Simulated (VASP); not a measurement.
These are PBE GGA, VASP's PBE PAW potentials (set 64) (plane waves; VASP) values and carry that method's errors.

VASP input:

KPOINTS:
```
Automatic mesh
0
G
  5 5 2
0 0 0
```

INCAR:
```
ALGO = Normal
EDIFF = 1E-6
EDIFFG = -0.02
ENCUT = 400
GGA = PE
IBRION = 2
ISIF = 3
ISMEAR = 0
LASPH = .True.
LCHARG = .False.
LMAXMIX = 4
LREAL = .False.
LWAVE = .False.
NELM = 100
NSW = 60
PREC = Accurate
SIGMA = 0.05
SYSTEM = SnS
```

**POSCAR**
```
SnS
1
    4.0618309404     0.0000000000     0.0000000000
   -0.0000000000     4.3680683513     0.0000000000
    0.0000000000     0.0000000000    11.4434785172
Sn S
4 4
Direct
  0.2500000000   0.3785992393   0.6214283544
  0.2500000000   0.1214007607   0.1214283544
  0.7500000000   0.6214007607   0.3785716456
  0.7500000000   0.8785992393   0.8785716456
  0.2500000000   0.0190129401   0.3506731091
  0.2500000000   0.4809870599   0.8506731091
  0.7500000000   0.9809870599   0.6493268909
  0.7500000000   0.5190129401   0.1493268909
```

POTCAR, in this order: Sn_d S (PBE.64 set). Program: vasp_std.

The resulting files:

OSZICAR:
```
       N       E                     dE             d eps       ncg     rms          rms(c)
DAV:   1     0.821066999512E+03    0.82107E+03   -0.32247E+04  1832   0.188E+03
DAV:   2     0.105296417086E+03   -0.71577E+03   -0.69541E+03  1744   0.554E+02
DAV:   3    -0.277665017784E+02   -0.13306E+03   -0.12746E+03  2136   0.198E+02
DAV:   4    -0.364821926542E+02   -0.87157E+01   -0.86160E+01  2016   0.524E+01
DAV:   5    -0.368519447101E+02   -0.36975E+00   -0.36909E+00  2216   0.110E+01    0.112E+01
DAV:   6    -0.354301178253E+02    0.14218E+01   -0.34340E+00  2408   0.837E+00    0.758E+00
DAV:   7    -0.354514671903E+02   -0.21349E-01   -0.10074E+00  2240   0.337E+00    0.292E+00
DAV:   8    -0.354456276972E+02    0.58395E-02   -0.10122E-01  2288   0.193E+00    0.451E-01
DAV:   9    -0.354456248268E+02    0.28705E-05   -0.14152E-02  2200   0.720E-01    0.163E-01
DAV:  10    -0.354458799342E+02   -0.25511E-03   -0.12145E-03  2088   0.163E-01    0.108E-01
DAV:  11    -0.354460331329E+02   -0.15320E-03   -0.44589E-04  2456   0.110E-01    0.287E-02
DAV:  12    -0.354460140743E+02    0.19059E-04   -0.84398E-05  2240   0.464E-02    0.117E-02
DAV:  13    -0.354460170579E+02   -0.29837E-05   -0.11390E-05  1752   0.146E-02    0.525E-03
DAV:  14    -0.354460172788E+02   -0.22089E-06   -0.97018E-07  1240   0.627E-03
   1 F= -.35446017E+02 E0= -.35446017E+02  d E =-.354460E+02
       N       E                     dE             d eps       ncg     rms          rms(c)
DAV:   1    -0.354510625446E+02   -0.50455E-02   -0.26029E-01  1832   0.253E+00    0.426E-01
DAV:   2    -0.354497502245E+02    0.13123E-02   -0.19330E-02  2360   0.129E+00    0.233E-01
DAV:   3    -0.354483190198E+02    0.14312E-02   -0.16320E-03  2464   0.402E-01    0.111E-01
DAV:   4    -0.354480663222E+02    0.25270E-03   -0.99869E-04  2432   0.235E-01    0.254E-02
DAV:   5    -0.354480857851E+02   -0.19463E-04   -0.27606E-04  1816   0.133E-01    0.179E-02
DAV:   6    -0.354480851334E+02    0.65168E-06   -0.99302E-06  2232   0.197E-02
   2 F= -.35448085E+02 E0= -.35448085E+02  d E =-.206785E-02
       N       E                     dE             d eps       ncg     rms          rms(c)
DAV:   1    -0.354513657952E+02   -0.32800E-02   -0.21923E-01  1800   0.232E+00    0.391E-01
DAV:   2    -0.354502841013E+02    0.10817E-02   -0.16410E-02  2336   0.120E+00    0.214E-01
DAV:   3    -0.354490818853E+02    0.12022E-02   -0.13871E-03  2448   0.372E-01    0.103E-01
DAV:   4    -0.354488642959E+02    0.21759E-03   -0.84639E-04  2440   0.215E-01    0.233E-02
DAV:   5    -0.354488805427E+02   -0.16247E-04   -0.23202E-04  1816   0.121E-01    0.166E-02
DAV:   6    -0.354488798807E+02    0.66196E-06   -0.83998E-06  2136   0.184E-02
   3 F= -.35448880E+02 E0= -.35448880E+02  d E =-.286260E-02
       N       E                     dE             d eps       ncg     rms          rms(c)
DAV:   1    -0.354490340554E+02   -0.15351E-03   -0.10842E-02  1792   0.515E-01    0.868E-02
DAV:   2    -0.354489830873E+02    0.50968E-04   -0.82145E-04  2352   0.287E-01    0.479E-02
DAV:   3    -0.354489233926E+02    0.59695E-04   -0.67885E-05  2472   0.849E-02    0.234E-02
DAV:   4    -0.354489119748E+02    0.11418E-04   -0.44377E-05  2424   0.462E-02    0.527E-03
DAV:   5    -0.354489123266E+02   -0.35172E-06   -0.10829E-05  1808   0.264E-02    0.381E-03
DAV:   6    -0.354489120467E+02    0.27982E-06   -0.30779E-07   992   0.447E-03
   4 F= -.35448912E+02 E0= -.35448912E+02  d E =-.289477E-02
       N       E                     dE             d eps       ncg     rms          rms(c)
DAV:   1    -0.354560913934E+02   -0.71791E-02   -0.28478E-01  1800   0.316E+00    0.490E-01
DAV:   2    -0.354524347620E+02    0.36566E-02   -0.19973E-02  2248   0.139E+00    0.271E-01
DAV:   3    -0.354502685444E+02    0.21662E-02   -0.30564E-03  2296   0.499E-01    0.101E-01
DAV:   4    -0.354500849856E+02    0.18356E-03   -0.10824E-03  2280   0.205E-01    0.365E-02
DAV:   5    -0.354500828562E+02    0.21294E-05   -0.16385E-04  1880   0.999E-02    0.192E-02
DAV:   6    -0.354500807393E+02    0.21170E-05   -0.10057E-05  2336   0.210E-02    0.434E-03
DAV:   7    -0.354500804441E+02    0.29512E-06   -0.24468E-06  1432   0.176E-02
   5 F= -.35450080E+02 E0= -.35450080E+02  d E =-.116840E-02
       N       E                     dE             d eps       ncg     rms          rms(c)
DAV:   1    -0.354564482877E+02   -0.63675E-02   -0.27920E-01  1808   0.312E+00    0.485E-01
DAV:   2    -0.354528593348E+02    0.35890E-02   -0.19520E-02  2240   0.137E+00    0.268E-01
DAV:   3    -0.354507337605E+02    0.21256E-02   -0.29974E-03  2312   0.494E-01    0.100E-01
DAV:   4    -0.354505531454E+02    0.18062E-03   -0.10660E-03  2288   0.203E-01    0.362E-02
DAV:   5    -0.354505511540E+02    0.19914E-05   -0.16114E-04  1872   0.990E-02    0.191E-02
DAV:   6    -0.354505490573E+02    0.20967E-05   -0.98861E-06  2296   0.209E-02    0.430E-03
DAV:   7    -0.354505487640E+02    0.29335E-06   -0.24498E-06  1400   0.176E-02
   6 F= -.35450549E+02 E0= -.35450549E+02  d E =-.163672E-02
       N       E                     dE             d eps       ncg     rms          rms(c)
DAV:   1    -0.354508140450E+02   -0.26499E-03   -0.11796E-02  1816   0.636E-01    0.998E-02
DAV:   2    -0.354506628579E+02    0.15119E-03   -0.81088E-04  2240   0.303E-01    0.555E-02
DAV:   3    -0.354505720639E+02    0.90794E-04   -0.13711E-04  2168   0.114E-01    0.207E-02
DAV:   4    -0.354505639643E+02    0.80996E-05   -0.59784E-05  2128   0.461E-02    0.765E-03
DAV:   5    -0.354505628082E+02    0.11561E-05   -0.63423E-06  1776   0.196E-02    0.413E-03
DAV:   6    -0.354505624286E+02    0.37968E-06   -0.37146E-07   968   0.456E-03
   7 F= -.35450562E+02 E0= -.35450562E+02  d E =-.165038E-02
       N       E                     dE             d eps       ncg     rms          rms(c)
DAV:   1    -0.354504206718E+02    0.14214E-03   -0.19199E-01  1928   0.202E+00    0.219E-01
DAV:   2    -0.354510649174E+02   -0.64425E-03   -0.10891E-02  2608   0.699E-01    0.101E-01
DAV:   3    -0.354509163500E+02    0.14857E-03   -0.29721E-04  2336   0.123E-01    0.615E-02
DAV:   4    -0.354508560839E+02    0.60266E-04   -0.13488E-04  2224   0.980E-02    0.148E-02
DAV:   5    -0.354508592833E+02   -0.31994E-05   -0.49179E-05  1936   0.466E-02    0.104E-02
DAV:   6    -0.354508597732E+02   -0.48993E-06   -0.25127E-06  1312   0.107E-02
   8 F= -.35450860E+02 E0= -.35450860E+02  d E =-.297345E-03
       N       E                     dE             d eps       ncg     rms          rms(c)
DAV:   1    -0.354508606184E+02   -0.13351E-05   -0.79036E-05  2168   0.428E-02    0.462E-03
DAV:   2    -0.354508608040E+02   -0.18567E-06   -0.36360E-06  1376   0.125E-02
   9 F= -.35450861E+02 E0= -.35450861E+02  d E =-.298375E-03
       N       E                     dE             d eps       ncg     rms          rms(c)
DAV:   1    -0.354547986706E+02   -0.39381E-02   -0.21901E-01  2456   0.333E+00    0.363E-01
DAV:   2    -0.354519772059E+02    0.28215E-02   -0.10491E-02  2224   0.862E-01    0.160E-01
DAV:   3    -0.354512701910E+02    0.70701E-03   -0.24030E-03  2240   0.415E-01    0.514E-02
DAV:   4    -0.354512188916E+02    0.51299E-04   -0.15266E-04  2216   0.776E-02    0.249E-02
DAV:   5    -0.354511965510E+02    0.22341E-04   -0.23208E-05  2296   0.308E-02    0.997E-03
DAV:   6    -0.354511939000E+02    0.26510E-05   -0.32261E-06  1392   0.178E-02    0.486E-03
DAV:   7    -0.354511927691E+02    0.11310E-05   -0.45557E-07   960   0.498E-03    0.128E-03
DAV:   8    -0.354511928218E+02   -0.52745E-07   -0.18134E-07   944   0.480E-03
  10 F= -.35451193E+02 E0= -.35451193E+02  d E =-.332018E-03
```

### OUTCAR
```
------------------------ aborting loop because EDIFF is reached ----------------------------------------
  FORCE on cell =-STRESS in cart. coord.  units (eV):
  Direction    XX          YY          ZZ          XY          YZ          ZX
  --------------------------------------------------------------------------------------
  Total        0.0858112      0.0447208      0.0380639      0.0000000      0.0000000      0.0000000
  in kB        0.6726303      0.3505438      0.2983637      0.0000000      0.0000000      0.0000000
  external PRESSURE =       0.4405126 kB  Pullay stress =       0.0000000 kB
  volume of cell :      204.40
      direct lattice vectors                 reciprocal lattice vectors
     4.028627140  0.000000000  0.000000000     0.248223518  0.000000000  0.000000000
    -0.000000000  4.421602205  0.000000000    -0.000000000  0.226162362  0.000000000
     0.000000000  0.000000000 11.474704908     0.000000000  0.000000000  0.087148211
  FREE ENERGIE OF THE ION-ELECTRON SYSTEM (eV)
  ---------------------------------------------------
  free  energy   TOTEN  =       -35.4511928218 eV

  energy  without entropy=      -35.4511928218  energy(sigma->0) =      -35.45119282

 reached required accuracy - stopping structural energy minimisation
```
(Selected blocks of OUTCAR.)

### CONTCAR
```
SnS
   1.00000000000000
     4.0286271398492230    0.0000000000000000    0.0000000000000000
    -0.0000000000000001    4.4216022049036727    0.0000000000000000
     0.0000000000000000    0.0000000000000000   11.4747049075849450
  Sn              S
     4     4
Direct
     0.2500000000000000    0.3778224118228112    0.6221276688957352
     0.2500000000000000    0.1221775881771888    0.1221276688957351
     0.7500000000000000    0.6221775881771888    0.3778723311042648
     0.7500000000000000    0.8778224118228112    0.8778723311042648
     0.2500000000000000    0.0184402618113268    0.3496006895966994
     0.2500000000000000    0.4815597381886732    0.8496006895966994
     0.7500000000000000    0.9815597381886733    0.6503993104033006
     0.7500000000000000    0.5184402618113267    0.1503993104033006
```

The compound is SnS in the sg62 structure. This run relaxes it. Symmetry was kept, so distortions that lower it aren't found. The start is the result of an earlier pass.
